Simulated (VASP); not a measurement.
## ZnNi (space group F-43m): computed properties

All values below come from r2SCAN meta-GGA, VASP's PBE PAW potentials (set 64) (plane waves; VASP). They are for a state without magnetic moments; a magnetic state of the nickel wasn't ruled out.

For ZnNi, the space group is F-43m (216) and the cell is a = b = c = 5.2637 Å, α = β = γ = 90.00°. The volume per atom is 18.23 Å³/atom and the band gap (over mesh and band path) comes out as none (metal, semimetal or under 0.01 eV). The band gap with spin-orbit coupling is none (metallic) and the density is 5.65 g/cm³.

NiZn is taken in the cubic space group F-43m (No. 216), the zinc blende structure, Pearson symbol cF8. Conventional cell: a = 5.264 Å, b = 5.264 Å, c = 5.264 Å, α = 90.00°, β = 90.00°, γ = 90.00°. Zn on 4d has 4 Ni at 2.279 Å (tetrahedral). Ni on 4a is coordinated by 4 Zn at 2.279 Å (tetrahedral). (Neighbours: up to the widest gap in distance over summed covalent radii, below 1.35, at either atom.)
(The calculation used a cell of 2 atoms; values per cell refer to that cell.)

The starting cell comes from a ZnNi entry (F-43m) of the Crystallography Open Database. Real equiatomic NiZn takes the denser CuAu-type or CsCl-type structures, so this open zinc blende cell is best read as hypothetical. It was relaxed first, which changed the volume by -8 %. Symmetry was kept, so distortions that lower it aren't found.
